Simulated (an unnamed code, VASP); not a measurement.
## AsP in VASP and in the unnamed code

```xyz
2
Lattice="3.5607 0.0000 0.0000 -1.7803 3.0836 0.0000 0.0000 0.0000 28.0000" Properties=species:S:1:pos:R:3 pbc="T T T"
P     0.0000    2.0558   14.6456
As    1.7803    1.0279   13.3544
```

Change from the starting cell: biaxial strain +0.040, atoms relaxed.

Alike in both runs: functional PBE; dispersion D3(BJ); k mesh 9 × 9 × 1; occupations gaussian, width 0.02 eV; no spin polarisation.

The unnamed code relaxed the structure, and its values are those at the end. VASP's run is a single point on that final structure, the one shown.

```csv
,VASP,unnamed code
version,VASP 6.6.1,unnamed code
potentials or method,"VASP PAW PBE potentials, release 64 (P, As)","scalar-relativistic, plane waves, PAW"
plane-wave cutoff (eV),520,420
valence electrons in the cell,10,20
```

|  | VASP | unnamed code | unnamed code less VASP |
| --- | --- | --- | --- |
| gap on the k mesh at the Fermi level (eV) | 1.76 | 1.76 | 0.000 |
| least direct gap on the mesh (eV) | 2.03 | 2.03 | -0.001 |
| rms of the force components (eV/Å) | 0.017 | 0.003 | -0.0140 |

The two sets of potentials don't hold the same shells in valence. The unnamed code warned: «stress_scf_threshold_loose».
